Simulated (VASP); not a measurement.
CsI (CsCl type): the lattice constant a from VASP (plane waves, PAW) at several levels of theory. Static lattice.

```csv
level,lattice constant a (Å)
LDA,4.409
PBE,4.672
PBEsol,4.514
SCAN,4.595
r2SCAN,4.617
HSE06,4.640
```

The cell of the LDA run:

```
CELL_PARAMETERS angstrom
      4.40923     0.00000     0.00000
      0.00000     4.40923     0.00000
      0.00000     0.00000     4.40923
ATOMIC_POSITIONS crystal
  Cs 0.00000 0.00000 0.00000
  I  0.50000 0.50000 0.50000
```

Only levels that ran to the end are used. Left out are those held back, those with too coarse a band path, GW runs whose mesh misses a band edge, hybrids' fits of cells that aren't cubic and levels without matching references; a question may draw on a part of the rest.

The compound is CsI in the CsCl type structure.
